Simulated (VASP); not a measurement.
All values below come from PBE GGA, VASP's PBE PAW potentials (set 64) (plane waves; VASP).

A VASP calculation is set up with these files.

File POSCAR:
```
NaZn31Se32
1
   11.4825331932     0.0000000000     0.0000000000
    0.0000000000    11.4825331932     0.0000000000
   -0.0000000000    -0.0000000000    11.4825331932
Zn Se Na
31 32 1
Direct
  0.5000000000   0.0000000000   0.0000000000
  0.7500000000   0.2500000000   0.0000000000
  0.7500000000   0.0000000000   0.2500000000
  0.0000000000   0.0000000000   0.0000000000
  0.2500000000   0.2500000000   0.0000000000
  0.5000000000   0.5000000000   0.0000000000
  0.7500000000   0.7500000000   0.0000000000
  0.2500000000   0.0000000000   0.2500000000
  0.5000000000   0.2500000000   0.2500000000
  0.7500000000   0.5000000000   0.2500000000
  0.5000000000   0.0000000000   0.5000000000
  0.7500000000   0.2500000000   0.5000000000
  0.7500000000   0.0000000000   0.7500000000
  0.0000000000   0.5000000000   0.0000000000
  0.2500000000   0.7500000000   0.0000000000
  0.0000000000   0.2500000000   0.2500000000
  0.2500000000   0.5000000000   0.2500000000
  0.5000000000   0.7500000000   0.2500000000
  0.0000000000   0.0000000000   0.5000000000
  0.2500000000   0.2500000000   0.5000000000
  0.7500000000   0.7500000000   0.5000000000
  0.2500000000   0.0000000000   0.7500000000
  0.5000000000   0.2500000000   0.7500000000
  0.7500000000   0.5000000000   0.7500000000
  0.0000000000   0.7500000000   0.2500000000
  0.0000000000   0.5000000000   0.5000000000
  0.2500000000   0.7500000000   0.5000000000
  0.0000000000   0.2500000000   0.7500000000
  0.2500000000   0.5000000000   0.7500000000
  0.5000000000   0.7500000000   0.7500000000
  0.0000000000   0.7500000000   0.7500000000
  0.6250000000   0.1250000000   0.1250000000
  0.8750000000   0.3750000000   0.1250000000
  0.8750000000   0.1250000000   0.3750000000
  0.1250000000   0.1250000000   0.1250000000
  0.3750000000   0.3750000000   0.1250000000
  0.6250000000   0.6250000000   0.1250000000
  0.8750000000   0.8750000000   0.1250000000
  0.3750000000   0.1250000000   0.3750000000
  0.6254110000   0.3791210000   0.3785040000
  0.8750000000   0.6250000000   0.3750000000
  0.6250000000   0.1250000000   0.6250000000
  0.8750000000   0.3750000000   0.6250000000
  0.8750000000   0.1250000000   0.8750000000
  0.1250000000   0.6250000000   0.1250000000
  0.3750000000   0.8750000000   0.1250000000
  0.1250000000   0.3750000000   0.3750000000
  0.3759330000   0.6266830000   0.3753560000
  0.6250000000   0.8750000000   0.3750000000
  0.1250000000   0.1250000000   0.6250000000
  0.3760700000   0.3791300000   0.6264600000
  0.6229020000   0.6213890000   0.6265330000
  0.8750000000   0.8750000000   0.6250000000
  0.3750000000   0.1250000000   0.8750000000
  0.6250000000   0.3750000000   0.8750000000
  0.8750000000   0.6250000000   0.8750000000
  0.1250000000   0.8750000000   0.3750000000
  0.1250000000   0.6250000000   0.6250000000
  0.3750000000   0.8750000000   0.6250000000
  0.1250000000   0.3750000000   0.8750000000
  0.3750000000   0.6250000000   0.8750000000
  0.6250000000   0.8750000000   0.8750000000
  0.1250000000   0.8750000000   0.8750000000
  0.4995310000   0.4975700000   0.5034010000
```

### INCAR
```
ENCUT  =  400
EDIFFG  =  -0.03   ! ionic stop
IBRION  =  2
SIGMA  =  0.05   ! width (eV)
GGA  =  PE   ! PBE
LREAL  =  Auto
NSW  =  60   ! most ionic steps
SYSTEM  =  NaZn31Se32
LMAXMIX  =  4   ! l cut-off of mixed one-centre charges
ISMEAR  =  0   ! Gaussian
LCHARG  =  .FALSE.
LORBIT  =  10
EDIFF  =  1E-5
ISIF  =  2
ISYM  =  0
LWAVE  =  .FALSE.
NELM  =  100   ! most electronic steps
PREC  =  Normal
NELMIN  =  4
ISPIN  =  2   ! spin-polarised
ALGO  =  Fast
LASPH  =  .TRUE.   ! aspherical one-centre terms
NUPDOWN  =  1
MAGMOM  =  64*0.0156
NELECT  =  569.0
```

### KPOINTS
```
Automatic mesh
0
Gamma
1 1 1
0 0 0
```

POTCAR, in this order: Zn Se Na_pv (PBE.64 set). Program: vasp_gam.

The resulting files:

OSZICAR:
```
...
DAV:   5    -0.201824426423E+03   -0.46432E+01   -0.46134E+01  1504   0.114E+01    0.254E+01
RMM:   6    -0.192846719798E+03    0.89777E+01   -0.29894E+01  1364   0.122E+01    0.203E+01
RMM:   7    -0.192058187368E+03    0.78853E+00   -0.93409E+00  1394   0.608E+00    0.719E+00
RMM:   8    -0.192249338430E+03   -0.19115E+00   -0.23780E+00  1546   0.211E+00    0.291E+00
RMM:   9    -0.192181532807E+03    0.67806E-01   -0.44235E-01  1365   0.160E+00    0.129E+00
RMM:  10    -0.192176326307E+03    0.52065E-02   -0.81959E-02  1511   0.717E-01    0.439E-01
RMM:  11    -0.192177949998E+03   -0.16237E-02   -0.16532E-02  1656   0.237E-01    0.228E-01
RMM:  12    -0.192179138758E+03   -0.11888E-02   -0.50309E-03  1401   0.165E-01    0.987E-02
RMM:  13    -0.192179032038E+03    0.10672E-03   -0.12836E-03  1386   0.855E-02    0.461E-02
RMM:  14    -0.192179066223E+03   -0.34185E-04   -0.29550E-04  1554   0.311E-02    0.229E-02
RMM:  15    -0.192179070661E+03   -0.44385E-05   -0.40444E-05  1023   0.124E-02
   1 F= -.19217907E+03 E0= -.19214061E+03  d E =-.192179E+03  mag=     1.0000
       N       E                     dE             d eps       ncg     rms          rms(c)
DAV:   1    -0.192557064631E+03   -0.37800E+00   -0.43756E+01  1496   0.873E+00    0.251E+00
RMM:   2    -0.192702817368E+03   -0.14575E+00   -0.16307E+00  1369   0.155E+00    0.537E-01
RMM:   3    -0.192723919598E+03   -0.21102E-01   -0.25957E-01  1506   0.644E-01    0.702E-01
RMM:   4    -0.192722864744E+03    0.10549E-02   -0.31982E-02  1582   0.266E-01    0.483E-01
RMM:   5    -0.192722081423E+03    0.78332E-03   -0.14344E-02  1382   0.140E-01    0.113E-01
RMM:   6    -0.192722133835E+03   -0.52411E-04   -0.14906E-03  1596   0.652E-02    0.985E-02
RMM:   7    -0.192721927801E+03    0.20603E-03   -0.47042E-04  1268   0.287E-02    0.387E-02
RMM:   8    -0.192721931886E+03   -0.40846E-05   -0.44388E-04  1182   0.210E-02    0.150E-02
RMM:   9    -0.192721924581E+03    0.73051E-05   -0.50731E-05  1008   0.112E-02
   2 F= -.19272192E+03 E0= -.19268340E+03  d E =-.542854E+00  mag=     1.0000
       N       E                     dE             d eps       ncg     rms          rms(c)
DAV:   1    -0.192699650259E+03    0.22282E-01   -0.62081E+01  1456   0.105E+01    0.336E+00
RMM:   2    -0.192896141494E+03   -0.19649E+00   -0.22274E+00  1376   0.197E+00    0.670E-01
RMM:   3    -0.192928092911E+03   -0.31951E-01   -0.37072E-01  1470   0.804E-01    0.941E-01
RMM:   4    -0.192926949669E+03    0.11432E-02   -0.40496E-02  1553   0.325E-01    0.699E-01
RMM:   5    -0.192925551803E+03    0.13979E-02   -0.23581E-02  1388   0.186E-01    0.175E-01
RMM:   6    -0.192925525307E+03    0.26496E-04   -0.19555E-03  1512   0.870E-02    0.156E-01
RMM:   7    -0.192925175883E+03    0.34942E-03   -0.74906E-04  1442   0.386E-02    0.553E-02
RMM:   8    -0.192925161571E+03    0.14312E-04   -0.63123E-04  1298   0.267E-02    0.231E-02
RMM:   9    -0.192925159255E+03    0.23165E-05   -0.52417E-05  1063   0.132E-02
   3 F= -.19292516E+03 E0= -.19288663E+03  d E =-.746089E+00  mag=     1.0000
       N       E                     dE             d eps       ncg     rms          rms(c)
DAV:   1    -0.192970307378E+03   -0.45146E-01   -0.16403E+01  1464   0.700E+00    0.695E-01
RMM:   2    -0.192985190273E+03   -0.14883E-01   -0.16898E-01  1372   0.734E-01    0.227E-01
RMM:   3    -0.192987614373E+03   -0.24241E-02   -0.26535E-02  1477   0.284E-01    0.224E-01
RMM:   4    -0.192987633802E+03   -0.19430E-04   -0.32618E-03  1478   0.126E-01    0.161E-01
RMM:   5    -0.192987550472E+03    0.83330E-04   -0.13407E-03  1366   0.653E-02    0.430E-02
RMM:   6    -0.192987575338E+03   -0.24866E-04   -0.24196E-04  1530   0.280E-02    0.365E-02
RMM:   7    -0.192987550281E+03    0.25057E-04   -0.66849E-05  1110   0.139E-02    0.142E-02
RMM:   8    -0.192987551369E+03   -0.10872E-05   -0.40618E-05   982   0.826E-03
   4 F= -.19298755E+03 E0= -.19294901E+03  d E =-.623921E-01  mag=     1.0000
       N       E                     dE             d eps       ncg     rms          rms(c)
DAV:   1    -0.192991840233E+03   -0.42900E-02   -0.23972E+01  1432   0.843E+00    0.832E-01
RMM:   2    -0.193013513289E+03   -0.21673E-01   -0.24441E-01  1374   0.886E-01    0.273E-01
RMM:   3    -0.193017044454E+03   -0.35312E-02   -0.38402E-02  1470   0.340E-01    0.272E-01
RMM:   4    -0.193017089123E+03   -0.44670E-04   -0.47269E-03  1494   0.151E-01    0.198E-01
RMM:   5    -0.193016964251E+03    0.12487E-03   -0.19742E-03  1366   0.779E-02    0.520E-02
RMM:   6    -0.193017002668E+03   -0.38417E-04   -0.34336E-04  1536   0.335E-02    0.455E-02
RMM:   7    -0.193016964445E+03    0.38222E-04   -0.99888E-05  1203   0.170E-02    0.163E-02
RMM:   8    -0.193016966568E+03   -0.21231E-05   -0.64133E-05  1042   0.101E-02
   5 F= -.19301697E+03 E0= -.19297841E+03  d E =-.918073E-01  mag=     1.0000
       N       E                     dE             d eps       ncg     rms          rms(c)
DAV:   1    -0.193017037252E+03   -0.72807E-04   -0.19898E-01  1480   0.759E-01    0.742E-02
RMM:   2    -0.193017214164E+03   -0.17691E-03   -0.19544E-03  1384   0.764E-02    0.248E-02
RMM:   3    -0.193017244824E+03   -0.30659E-04   -0.31852E-04  1481   0.302E-02    0.253E-02
RMM:   4    -0.193017244590E+03    0.23429E-06   -0.34761E-05   907   0.127E-02
   6 F= -.19301724E+03 E0= -.19297869E+03  d E =-.920853E-01  mag=     1.0000
       N       E                     dE             d eps       ncg     rms          rms(c)
DAV:   1    -0.193023799518E+03   -0.65547E-02   -0.45895E+00  1408   0.370E+00    0.490E-01
RMM:   2    -0.193030267516E+03   -0.64680E-02   -0.71537E-02  1372   0.457E-01    0.141E-01
RMM:   3    -0.193031145728E+03   -0.87821E-03   -0.99343E-03  1443   0.181E-01    0.132E-01
RMM:   4    -0.193031170646E+03   -0.24918E-04   -0.13165E-03  1446   0.794E-02    0.984E-02
RMM:   5    -0.193031141260E+03    0.29386E-04   -0.41613E-04  1367   0.406E-02    0.260E-02
RMM:   6    -0.193031151602E+03   -0.10342E-04   -0.83410E-05  1299   0.163E-02    0.166E-02
RMM:   7    -0.193031146632E+03    0.49696E-05   -0.15132E-05   830   0.734E-03
   7 F= -.19303115E+03 E0= -.19299259E+03  d E =-.139020E-01  mag=     1.0000
       N       E                     dE             d eps       ncg     rms          rms(c)
DAV:   1    -0.193031404724E+03   -0.25312E-03   -0.16152E+00  1448   0.219E+00    0.291E-01
RMM:   2    -0.193033731020E+03   -0.23263E-02   -0.25585E-02  1373   0.274E-01    0.844E-02
RMM:   3    -0.193034038759E+03   -0.30774E-03   -0.35210E-03  1433   0.108E-01    0.786E-02
RMM:   4    -0.193034047303E+03   -0.85441E-05   -0.48050E-04  1471   0.480E-02    0.594E-02
RMM:   5    -0.193034036904E+03    0.10399E-04   -0.14807E-04  1344   0.243E-02    0.153E-02
RMM:   6    -0.193034041066E+03   -0.41615E-05   -0.33059E-05  1019   0.982E-03
   8 F= -.19303404E+03 E0= -.19299548E+03  d E =-.167965E-01  mag=     1.0000
       N       E                     dE             d eps       ncg     rms          rms(c)
DAV:   1    -0.193033984219E+03    0.52686E-04   -0.85265E-02  1464   0.504E-01    0.683E-02
RMM:   2    -0.193034113799E+03   -0.12958E-03   -0.14320E-03  1371   0.658E-02    0.216E-02
RMM:   3    -0.193034132291E+03   -0.18492E-04   -0.20279E-04  1403   0.257E-02    0.200E-02
RMM:   4    -0.193034133191E+03   -0.89973E-06   -0.28602E-05   906   0.118E-02
   9 F= -.19303413E+03 E0= -.19299557E+03  d E =-.168886E-01  mag=     1.0000
       N       E                     dE             d eps       ncg     rms          rms(c)
DAV:   1    -0.193034663920E+03   -0.53163E-03   -0.48090E-01  1416   0.122E+00    0.160E-01
RMM:   2    -0.193035316032E+03   -0.65211E-03   -0.73081E-03  1368   0.152E-01    0.482E-02
RMM:   3    -0.193035398906E+03   -0.82873E-04   -0.10171E-03  1443   0.599E-02    0.415E-02
RMM:   4    -0.193035403262E+03   -0.43565E-05   -0.15874E-04  1488   0.276E-02    0.315E-02
RMM:   5    -0.193035399981E+03    0.32818E-05   -0.39369E-05   969   0.130E-02
  10 F= -.19303540E+03 E0= -.19299684E+03  d E =-.126679E-02  mag=     1.0000
```

OUTCAR:
```
------------------------ aborting loop because EDIFF is reached ----------------------------------------
  FORCE on cell =-STRESS in cart. coord.  units (eV):
  Direction    XX          YY          ZZ          XY          YZ          ZX
  --------------------------------------------------------------------------------------
  Total      -11.7068595    -11.7320519    -11.7029203      0.0239355      0.0087442      0.0066162
  in kB      -12.3890458    -12.4157063    -12.3848771      0.0253303      0.0092538      0.0070018
  external PRESSURE =     -12.3965431 kB  Pullay stress =       0.0000000 kB
  volume of cell :     1513.96
      direct lattice vectors                 reciprocal lattice vectors
    11.482533193  0.000000000  0.000000000     0.087088797  0.000000000  0.000000000
     0.000000000 11.482533193  0.000000000     0.000000000  0.087088797  0.000000000
     0.000000000  0.000000000 11.482533193     0.000000000  0.000000000  0.087088797
  FREE ENERGIE OF THE ION-ELECTRON SYSTEM (eV)
  ---------------------------------------------------
  free  energy   TOTEN  =      -193.0353999806 eV

  energy  without entropy=     -192.9582744310  energy(sigma->0) =     -192.99683721

 total charge

# of ion       s       p       d       tot
------------------------------------------
    1        0.524   0.433   9.776  10.734
    2        0.516   0.418   9.777  10.711
    3        0.516   0.418   9.777  10.711
    4        0.515   0.417   9.777  10.710
    5        0.516   0.418   9.777  10.711
    6        0.515   0.415   9.778  10.708
    7        0.516   0.418   9.777  10.711
    8        0.516   0.418   9.777  10.711
    9        0.519   0.426   9.778  10.722
   10        0.519   0.426   9.778  10.723
   11        0.515   0.415   9.778  10.708
   12        0.519   0.426   9.778  10.723
   13        0.516   0.418   9.777  10.711
   14        0.524   0.433   9.776  10.734
   15        0.516   0.418   9.777  10.711
   16        0.516   0.418   9.777  10.711
   17        0.519   0.426   9.778  10.723
   18        0.519   0.426   9.778  10.723
   19        0.524   0.433   9.776  10.733
   20        0.519   0.426   9.778  10.723
   21        0.519   0.426   9.778  10.722
   22        0.516   0.418   9.777  10.711
   23        0.519   0.426   9.778  10.723
   24        0.519   0.426   9.778  10.723
   25        0.516   0.418   9.777  10.711
   26        0.515   0.415   9.778  10.708
   27        0.519   0.426   9.778  10.723
   28        0.516   0.418   9.777  10.711
   29        0.519   0.427   9.778  10.723
   30        0.519   0.426   9.778  10.723
   31        0.516   0.418   9.777  10.711
   32        1.436   2.398   0.027   3.861
   33        1.436   2.398   0.027   3.861
   34        1.436   2.398   0.027   3.861
   35        1.435   2.397   0.026   3.858
   36        1.434   2.399   0.026   3.859
   37        1.434   2.399   0.026   3.859
   38        1.435   2.397   0.026   3.858
   39        1.434   2.399   0.026   3.858
   40        1.435   2.423   0.023   3.881
   41        1.434   2.399   0.026   3.859
   42        1.434   2.399   0.026   3.858
   43        1.434   2.399   0.026   3.859
   44        1.435   2.397   0.026   3.858
   45        1.436   2.398   0.027   3.861
   46        1.436   2.398   0.027   3.861
   47        1.434   2.399   0.026   3.859
   48        1.435   2.423   0.023   3.881
   49        1.434   2.399   0.026   3.858
   50        1.436   2.398   0.027   3.861
   51        1.435   2.424   0.023   3.882
   52        1.435   2.423   0.023   3.881
   53        1.436   2.398   0.027   3.861
   54        1.436   2.398   0.027   3.861
   55        1.434   2.399   0.026   3.859
   56        1.436   2.398   0.027   3.861
   57        1.436   2.398   0.027   3.861
   58        1.434   2.399   0.026   3.858
   59        1.434   2.399   0.026   3.858
   60        1.436   2.398   0.027   3.861
   61        1.434   2.399   0.026   3.858
   62        1.436   2.398   0.027   3.861
   63        1.435   2.397   0.026   3.858
   64        0.077   6.001   0.000   6.078
--------------------------------------------------
tot         62.038  95.943 303.929 461.910

 magnetization (x)

# of ion       s       p       d       tot
------------------------------------------
    1       -0.001   0.001   0.004   0.004
    2       -0.001   0.000   0.003   0.002
    3       -0.001   0.000   0.003   0.002
    4       -0.001   0.000   0.003   0.002
    5       -0.001   0.000   0.003   0.002
    6       -0.001   0.000   0.002   0.002
    7       -0.001   0.000   0.003   0.002
    8       -0.001   0.000   0.003   0.002
    9       -0.001   0.000   0.004   0.003
   10       -0.001   0.000   0.004   0.003
   11       -0.001   0.000   0.002   0.002
   12       -0.001   0.000   0.004   0.003
   13       -0.001   0.000   0.003   0.002
   14       -0.001   0.001   0.004   0.004
   15       -0.001   0.000   0.003   0.002
   16       -0.001   0.000   0.003   0.002
   17       -0.001   0.000   0.004   0.003
...
```
(Selected blocks of OUTCAR.)

CONTCAR:
```
NaZn31Se32
   1.00000000000000
    11.4825331932000001    0.0000000000000000    0.0000000000000000
     0.0000000000000000   11.4825331932000001    0.0000000000000000
     0.0000000000000000    0.0000000000000000   11.4825331932000001
  Zn              Se              Na
    31    32     1
Direct
     0.5000655232404504    0.0001135717176417    0.0001920570634759
     0.7498998680767033    0.2500397293549339    0.0002548509306566
     0.7498750310262985    0.0000672560555947    0.2502323856040624
     0.0000117612033945    0.0000295272188281    0.0000517933610509
     0.2502657699727240    0.2502029914888009    0.0001624252915709
     0.4999846239739858    0.4999542104006969    0.0001995270778608
     0.7498890750849108    0.7499370949755220    0.9999684719043587
     0.2502442428119901    0.0001481275577047    0.2502732425800355
     0.5010094039886165    0.2490036584381210    0.2489724620368072
     0.7516056911495222    0.4995959592990550    0.2485683940081072
     0.4999962487526755    0.0000632252225448    0.5000163933579854
     0.7515243013885926    0.2486734653962089    0.4994160282363663
     0.7498798377859935    0.9999857435973485    0.7498751905356271
     0.9999866225111049    0.5000788521271272    0.0002413246309516
     0.2500420346309447    0.7500360757884268    0.0002945870720375
     0.0000523067053377    0.2502107605267901    0.2502474311189468
     0.2487233350380038    0.5007463610363858    0.2486800931985322
     0.4995399921642628    0.7515776488197420    0.2485526763343514
     0.9999516004738133    0.9999809207580252    0.5000589953080647
     0.2486084082592719    0.2486861669529933    0.5007714912349969
     0.7512027823989186    0.7512123262601846    0.5009126281703647
     0.2501381289081818    0.0001058891940598    0.7499168877462246
     0.4995188799685756    0.2484828978909391    0.7516928229241752
     0.7516320319484101    0.5004763942946183    0.7517037911831851
     0.0000823690157834    0.7499585818211246    0.2502165880630944
     0.0000383496272458    0.5000158745567732    0.5000014709351478
     0.2486043452563284    0.7515677424151940    0.4993906059762627
     0.0001367421488255    0.2500785100603712    0.7499226918115777
     0.2481100878335666    0.4998289587356631    0.7520220816881645
     0.5005840078082293    0.7515493842736055    0.7516292240566629
     0.9998747675346146    0.7500135417294119    0.7498857796021882
     0.6253696522591723    0.1236492078473587    0.1238026291638603
     0.8764554510228950    0.3746165917390860    0.1236618951646947
     0.8764565637457344    0.1236040520162347    0.3746608928867646
     0.1250163010540707    0.1250358859979074    0.1250662716362023
     0.3749601303645747    0.3749262496999647    0.1252339760950912
     0.6251421726229659    0.6251721622102465    0.1250444808953689
     0.8750035717874388    0.8750454784039835    0.1250489574067258
     0.3750089965508284    0.1252375702901919    0.3749888673930984
     0.6365475196929788    0.3642032995482054    0.3640296669036958
     0.8750058751765390    0.6252328098240779    0.3750022036844531
     0.6251160516821949    0.1250897657411421    0.6251141674440627
     0.8750969259933198    0.3748920366964251    0.6252057669038964
     0.8749964152688104    0.1250068237475629    0.8750469843990945
     0.1235587435982406    0.6254269372435173    0.1236924241409744
     0.3746293823296855    0.8765734598960642    0.1236647363204971
     0.1251401851377248    0.3749852370251534    0.3749266739502028
     0.3636483838059793    0.6366142567964485    0.3635694466459189
     0.6251466622728169    0.8749598461338398    0.3750119376898666
     0.1235493103754589    0.1235300773415910    0.6254006127601752
     0.3627663383989757    0.3632522710506073    0.6375876436125505
     0.6363507168105413    0.6362231606839868    0.6368409386579374
     0.8763455863501453    0.8764590420261145    0.6253999965584424
     0.3745885949647634    0.1235121572189593    0.8766063239760492
     0.6251805892679817    0.3748496914456391    0.8751739918310240
     0.8765625587668060    0.6254566663343099    0.8765869483208143
     0.1235805285576828    0.8765645218778212    0.3746472827375859
     0.1249844380483150    0.6252614272754800    0.6251030284081875
     0.3749122020435667    0.8750239073532802    0.6251601879923505
     0.1233461332722543    0.3745229430211744    0.8767871642024985
     0.3748582140684735    0.6252598895782292    0.8752416284638563
     0.6253977849142067    0.8765845382104288    0.8765312819169051
     0.1249887287712536    0.8750497490174541    0.8750435979481576
     0.4990581203363307    0.4996498387430827    0.5010470008460999
```

The cell is charged, with a uniform compensating background. The supercell is sampled at Γ alone, which is coarse: total energies, pressure and levels can be off, energies of defects by several tenths of an eV.

The cell is a supercell with a defect, built from ZnSe (zinc blende): Na_Zn, charge +2. Na on a Zn site is a single acceptor, so this charge leaves three holes in the valence band. They spread over the Se atoms of the whole cell, so this isn't a charge state bound to the defect. NUPDOWN holds the moment at 1 μB, which doesn't show that this is the lowest spin state.
